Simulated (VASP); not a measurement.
**AlB$_{2}$ (AlB2 type): computed properties**

Calculation: r2SCAN meta-GGA, VASP's PBE PAW potentials (set 64) (plane waves; VASP 6.6.1).

```yaml
space_group: P6/mmm (191)
cell: a = 2.9885 Å, b = 2.9885 Å, c = 3.2706 Å, α = 90.00°, β = 90.00°, γ = 120.00°
volume_per_atom: 8.43 Å^3/atom
band gap (over mesh and band path): none (metal, semimetal or under 0.01 eV)
hill_bulk_modulus: 193 GPa
hill_shear_modulus: 117 GPa
Poisson's ratio: 0.247
density: 3.19 g/cm³
optical Γ-point spectrum: 302 (×2), 424, 497, 1001 (×2) cm⁻¹
C11: 623 GPa
C12: 112 GPa
C13: -46.9 GPa
C33: 498 GPa
C44: 26.5 GPa
C66: 256 GPa
```

```cif
data_AlB2
_chemical_formula_sum 'Al1 B2'
_space_group_name_H-M_alt 'P 1'
_space_group_IT_number 1
_cell_length_a 2.98847
_cell_length_b 2.98847
_cell_length_c 3.27064
_cell_angle_alpha 90.000
_cell_angle_beta 90.000
_cell_angle_gamma 120.000
loop_
_space_group_symop_operation_xyz
  'x, y, z'
loop_
_atom_site_label
_atom_site_type_symbol
_atom_site_fract_x
_atom_site_fract_y
_atom_site_fract_z
_atom_site_occupancy
Al1 Al 0.00000 0.00000 0.00000 1
B1 B 0.33333 0.66667 0.50000 1
B2 B 0.66667 0.33333 0.50000 1
```

Finite-difference elastic constants of metals are sensitive to mesh and smearing; shear constants can be off by tens of GPa.

The compound is AlB2 in the AlB2 type structure. It was relaxed first. Symmetry was kept, so distortions that lower it aren't found. The electron count is odd and the run is not spin-polarised, which forces a metal.
